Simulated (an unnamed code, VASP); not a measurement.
# Cross-check of Na8Ca4Si22B10O67 (glassy 63SiO2-14B2O3-11Na2O-11CaO (mol %)) between VASP and the unnamed code, part 2 of 2

Wanted: the spread between two codes on one cell, functional and k mesh. Of the first pair: The structure shown is the start of the unnamed-code relaxation below; VASP solves that cell, so the two are compared at the walk's first step.

VASP 6.6.1 and the unnamed code.

So far. Step 3 (VASP: single point, PBE, start cell, pair 1): The run ends at a pressure of 0.26 GPa, with forces up to 4.4 eV/Å.

## Step 4: Side by side

Known differences besides the potentials themselves: the data sets hold 632 valence electrons in the unnamed code (on its default PAW (the set named soft_2) files) and 616 in VASP; the cutoff is 420 eV in the unnamed code and 520 eV in VASP (PREC = Accurate, projectors in real space). Total energies have different zeros and are not compared.

Forces on 9 of the 111 atoms, those with the largest forces and the largest differences (eV/Å; atoms numbered as in POSCAR):

```csv
atom,"unnamed code x, y, z","VASP x, y, z"
Si9,"1.939, 2.536, -1.227","1.931, 2.488, -1.191"
Si11,"-0.218, 2.570, -2.906","-0.227, 2.563, -2.869"
Si12,"-1.290, 2.291, -3.675","-1.275, 2.265, -3.562"
Si17,"-0.050, -3.103, -0.676","-0.005, -3.116, -0.674"
Si22,"-0.637, 1.314, -2.995","-0.655, 1.289, -2.995"
Ca41,"-1.279, 0.228, 2.645","-1.297, 0.239, 2.677"
O65,"-0.034, -0.164, 0.027","-0.075, -0.171, -0.079"
O98,"1.397, -1.689, 2.042","1.403, -1.691, 2.041"
O106,"0.942, -0.042, 1.274","0.992, 0.044, 1.356"
```

The forces differ by 26 meV/Å r.m.s., which is 2.6 % of the r.m.s. force of 1.002 eV/Å (both taken over all components).

## Step 5: unnamed code: relaxation, PBE

This run makes the geometry at which the two programs are then compared. The cell compared in this pair holds 1473.64 Å³, against 1447.17 Å³ for the pair before.

The structure compared here is the end of the unnamed-code relaxation.

This is the run of step 2 again, met here at its other cell.

## Step 6: VASP: single point, PBE, relaxed cell, pair 2

The same cell, functional, mesh and smearing now go to VASP, with its own data sets.

INCAR

```
SYSTEM = Na8Ca4Si22B10O67
PREC = Accurate
ENCUT = 600
EDIFF = 1E-06
NELM = 120
ISMEAR = 0
SIGMA = 0.025
LREAL = Auto
ALGO = Normal
GGA = PE
NBANDS = 400
LORBIT = 11
LWAVE = .FALSE.
LCHARG = .FALSE.
ISIF = 2
LASPH = .TRUE.
GGA_COMPAT = .FALSE.
EFERMI = MIDGAP
NCORE = 4
```

POSCAR

```
Na8Ca4Si22B10O67
1.0
   11.1486310000     -0.0903800000     -0.3013290000
   -0.0903800000     11.2634490000      0.2828100000
   -0.3013290000      0.2828100000     11.7513140000
Si B Na Ca O
22 10 8 4 67
Direct
    0.3369900000      0.7447900000      0.1686700000
    0.9454300000      0.8026100000      0.2149000000
    0.0279500000      0.8020600000      0.9699000000
    0.0716200000      0.9576000000      0.6611100000
    0.4042100000      0.5800000000      0.7921200000
    0.5180900000      0.8419700000      0.3586000000
    0.5588900000      0.4927000000      0.2357600000
    0.8176700000      0.1768300000      0.5448500000
    0.8050900000      0.6046600000      0.5396500000
    0.1318500000      0.8791800000      0.4214900000
    0.0543200000      0.5080500000      0.5145900000
    0.6250700000      0.0990200000      0.7894800000
    0.0108100000      0.2243700000      0.3585300000
    0.2854600000      0.2977400000      0.3665600000
    0.2151500000      0.5083600000      0.1848700000
    0.2481600000      0.8006900000      0.8350600000
    0.2792500000      0.1219800000      0.6562700000
    0.0857800000      0.0754700000      0.0044900000
    0.2244100000      0.3809200000      0.7000500000
    0.8939100000      0.0745400000      0.1857800000
    0.3312200000      0.0515900000      0.4048000000
    0.4710400000      0.5961600000      0.4639200000
    0.3071500000      0.9890800000      0.1140800000
    0.3876400000      0.5586300000      0.0391100000
    0.4153800000      0.9833500000      0.8364000000
    0.6042500000      0.5242600000      0.6744400000
    0.0714900000      0.2963200000      0.8828600000
    0.8545000000      0.0545300000      0.7294800000
    0.2347700000      0.6731600000      0.4923300000
    0.6545000000      0.3470400000      0.8384000000
[... 75 atom lines left out ...]
    0.3616500000      0.3480700000      0.4684200000
    0.0431500000      0.9488200000      0.9539600000
    0.7139900000      0.2738000000      0.5205000000
    0.3569400000      0.8880500000      0.8889200000
    0.3509400000      0.0528700000      0.7607000000
    0.0333000000      0.8283400000      0.3292900000
```

KPOINTS

```
Automatic mesh
0
Gamma
1 1 1
0 0 0
```

Potentials, in the order of the species: Si, B, Na_pv, Ca_sv and O (PBE family, release 64).

Run with:

```
> mpirun -np 16 vasp_gam
```

Numbers of over 12 decimals in the logs are rounded to 6 here.

The log of the run:

```text
[... set-up lines as in an earlier step ...]
 entering main loop
       N       E                     dE             d eps       ncg     rms          rms(c)
DAV:   1     0.811605431012E+04    0.81161E+04   -0.37030E+05   800   0.182E+03
DAV:   2     0.197021929730E+03   -0.79190E+04   -0.74361E+04   928   0.473E+02
DAV:   3    -0.867087922576E+03   -0.10641E+04   -0.10411E+04   864   0.192E+02
DAV:   4    -0.926822117117E+03   -0.59734E+02   -0.58976E+02  1024   0.492E+01
[...]
DAV:  18    -0.823689235344E+03    0.40450E-05   -0.35479E-05   968   0.150E-02    0.926E-03
DAV:  19    -0.823689235058E+03    0.28587E-06   -0.12793E-05   936   0.936E-03    0.692E-03
DAV:  20    -0.823689234433E+03    0.62468E-06   -0.43172E-06   864   0.581E-03
   1 F= -.82368923E+03 E0= -.82368923E+03  d E =0.000000E+00
```

Parts of OUTCAR (step 6):

```text
  FREE ENERGIE OF THE ION-ELECTRON SYSTEM (eV)
  ---------------------------------------------------
  free  energy   TOTEN  =      -823.6892344334 eV

  energy  without entropy=     -823.6892344334  energy(sigma->0) =     -823.68923443

[... 1 part as in an earlier step ...]

[... 1 further part left out ...]
[key lines of the parts left out:]
E-fermi :   3.2549
```

The run ends at a pressure of -0.02 GPa, with forces up to 0.13 eV/Å.

## Step 7: Comparison

What differs besides the data sets and the points named for the pairs above, as far as they apply: the data sets hold 632 valence electrons in the unnamed code (on its default PAW (the set named soft_2) files) and 616 in VASP; the cutoff is 420 eV in the unnamed code and 600 eV in VASP (PREC = Accurate, projectors in real space). Total energies have different zeros and are not compared.

Compared:

```
              quantity  unnamed  VASP  difference
        pressure (GPa)    0.00  -0.02       +0.03
gap on the k mesh (eV)   4.076  4.073      +0.003
```

Forces on 7 of the 111 atoms, those with the largest forces and the largest differences (eV/Å; atoms numbered as in POSCAR):

```csv
atom,"unnamed code x, y, z","VASP x, y, z"
Si3,"0.002, -0.005, 0.001","0.067, 0.020, 0.054"
Si12,"0.007, 0.002, 0.006","0.044, -0.043, 0.114"
B28,"0.001, -0.004, 0.007","0.022, -0.064, 0.046"
O45,"0.004, 0.003, 0.004","-0.073, 0.032, 0.015"
O65,"-0.003, -0.001, -0.005","-0.035, -0.006, -0.075"
O76,"0.003, 0.005, -0.002","-0.067, -0.049, -0.049"
O82,"-0.005, -0.002, -0.004","-0.017, -0.080, -0.010"
```

The forces differ by 23 meV/Å r.m.s., where the r.m.s. force is 0.005 eV/Å in the unnamed code and 0.024 eV/Å in VASP: the atoms lie near their places of rest in the unnamed code, so a percentage would say little (all taken over all components). A gap on the mesh is an upper bound, since the band edges may lie between its points.

## Step 8: Outcome

```json
{"r.m.s. force difference (single point, PBE, start cell, pair 1)": "2.6 % of the r.m.s. force", "r.m.s. force difference (single point, PBE, relaxed cell, pair 2)": "23 meV/Å"}
```

The r.m.s. force difference is 23 meV/Å (single point, PBE, relaxed cell, pair 2), beyond the 12 meV/Å picked in this series as the mark of a large difference. The data sets hold unlike numbers of valence electrons (632 in the unnamed code and 616 in VASP), so part of the differences may come from the potentials. What causes the difference of the single point, PBE, relaxed cell, pair 2 pair stays open here. Such differences can come from data sets, numerical settings and the points named under the comparisons, not from the functional's error against experiment.

[Lines on the potential files, build, host, timing and source positions are cut from VASP's logs without a mark.]

[Logs are printed without paths, hosts, clocks, repeated set-up lines and the standing remarks that a program may print on its own settings, such as how far it seeks lower states.]

[Hosts, paths, dates, database ids (printed as entryN), source tags and the programs' standing remarks are cut or masked in the printed files.]

[VASP runs that did not converge can be left out without a line of their own.]
